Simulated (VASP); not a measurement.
Method: PBE GGA, VASP's PBE PAW potentials (set 64) (plane waves; VASP 6.6.1).

VASP ran on this input.

**INCAR**
```
SYSTEM  =  Si on Al
PREC  =  Normal; ENCUT  =  350; LREAL  =  Auto
LASPH  =  .TRUE.; SYMPREC  =  1E-4
EDIFF  =  1E-5; NELM  =  100; NELMIN  =  4
ALGO  =  Normal
ISMEAR  =  1; SIGMA  =  0.1
GGA  =  PE
IBRION  =  2; NSW  =  70; ISIF  =  2
EDIFFG  =  -0.03
LWAVE  =  .TRUE.; LCHARG  =  .FALSE.
DIPOL  =  0.5 0.5 0.5
LDIPOL  =  .TRUE.; IDIPOL  =  3
```

File POSCAR:
```
Si on Al
1
    7.6805940000     0.0000000000     0.0000000000
   -3.8402970000     6.6515890000     0.0000000000
    0.0000000000     0.0000000000    31.2698820000
Al Si
28 24
Direct
  0.0000000000   0.0000000000   0.2398470000
  0.2380950000   0.0476190000   0.3146240000
  0.1904760000   0.2380950000   0.3894010000
  0.0000000000   0.0000000000   0.4641780000
  0.1428570000   0.4285710000   0.2398470000
  0.3809520000   0.4761900000   0.3146240000
  0.3333330000   0.6666670000   0.3894010000
  0.1428570000   0.4285710000   0.4641780000
  0.2857140000   0.8571430000   0.2398470000
  0.5238100000   0.9047620000   0.3146240000
  0.4761900000   0.0952380000   0.3894010000
  0.2857140000   0.8571430000   0.4641780000
  0.4285710000   0.2857140000   0.2398470000
  0.6666670000   0.3333330000   0.3146240000
  0.6190480000   0.5238100000   0.3894010000
  0.4285710000   0.2857140000   0.4641780000
  0.5714290000   0.7142860000   0.2398470000
  0.8095240000   0.7619050000   0.3146240000
  0.7619050000   0.9523810000   0.3894010000
  0.5714290000   0.7142860000   0.4641780000
  0.7142860000   0.1428570000   0.2398470000
  0.9523810000   0.1904760000   0.3146240000
  0.9047620000   0.3809520000   0.3894010000
  0.7142860000   0.1428570000   0.4641780000
  0.8571430000   0.5714290000   0.2398470000
  0.0952380000   0.6190480000   0.3146240000
  0.0476190000   0.8095240000   0.3894010000
  0.8571430000   0.5714290000   0.4641780000
  0.6666670000   0.3333330000   0.5596020000
  0.3333330000   0.1666670000   0.5345340000
  0.5000000000   0.5000000000   0.6598780000
  0.6666670000   0.3333330000   0.6348090000
  0.3333330000   0.1666670000   0.7601530000
  0.5000000000   0.5000000000   0.7350840000
  0.6666670000   0.8333330000   0.5596020000
  0.3333330000   0.6666670000   0.5345340000
  0.5000000000   1.0000000000   0.6598780000
  0.6666670000   0.8333330000   0.6348090000
  0.3333330000   0.6666670000   0.7601530000
  0.5000000000   1.0000000000   0.7350840000
  0.1666670000   0.3333330000   0.5596020000
  0.8333330000   0.1666670000   0.5345340000
  0.0000000000   0.5000000000   0.6598780000
  0.1666670000   0.3333330000   0.6348090000
  0.8333330000   0.1666670000   0.7601530000
  0.0000000000   0.5000000000   0.7350840000
  0.1666670000   0.8333330000   0.5596020000
  0.8333330000   0.6666670000   0.5345340000
  0.0000000000   1.0000000000   0.6598780000
  0.1666670000   0.8333330000   0.6348090000
  0.8333330000   0.6666670000   0.7601530000
  0.0000000000   1.0000000000   0.7350840000
```

KPOINTS:
```
Automatic mesh
0
Gamma
  4 4 1
```

POTCAR, in this order: Al Si (PBE.64 set). Program: vasp_std.

**Question.** What will the output report for the number of irreducible k-points (NKPTS), largest plane-wave count, number of space-group operations, FFT grid (NGX, NGY, NGZ)?

**Answer.** 
```yaml
number of irreducible k-points (NKPTS): 4
largest_plane_wave_count: 23776
number_of_space_group_operations: 3
FFT grid (NGX, NGY, NGZ): 36 × 36 × 144
```

The cell is a stack of two materials on one in-plane lattice.
